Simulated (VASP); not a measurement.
```
CELL_PARAMETERS angstrom
      0.00000     2.68693     2.68693
      2.68693     0.00000     2.68693
      2.68693     2.68693     0.00000
ATOMIC_POSITIONS crystal
  Ge 0.00000 0.00000 0.00000
  Ge 0.25000 0.25000 0.25000
```

Computed with PBE GGA, VASP's PBE PAW potentials (set 64) (plane waves; VASP 6.6.1). Run with 500 eV cut-off, 9×9×9 Γ-centred mesh, Gaussian smearing of 0.050 eV, potentials Ge_d.

Energy and stress use the plane-wave basis of the starting cell.

Q: The ions, cell shape and volume at an external pressure of 30.0 GPa are relaxed. Predict the relaxed structure.

A: 
```
CELL_PARAMETERS angstrom
      0.00000     2.63514     2.63514
      2.63514     0.00000     2.63514
      2.63514     2.63514     0.00000
ATOMIC_POSITIONS crystal
  Ge 0.00000 0.00000 0.00000
  Ge 0.25000 0.25000 0.25000
```
Space group Fd-3m (227), at a tolerance of 0.03 Å.

Q: How do energy and volume change from the first to the last step?

A: The energy (σ→0) changes by +169.2 meV/atom and the volume by -5.7 %, in 3 ionic steps.

The compound is Ge in the diamond structure. This run relaxes it under an external pressure of 30 GPa, where this structure is no longer the stable one: germanium turns into the metallic β-tin structure at a much lower pressure. Symmetry was kept, so distortions that lower it aren't found.
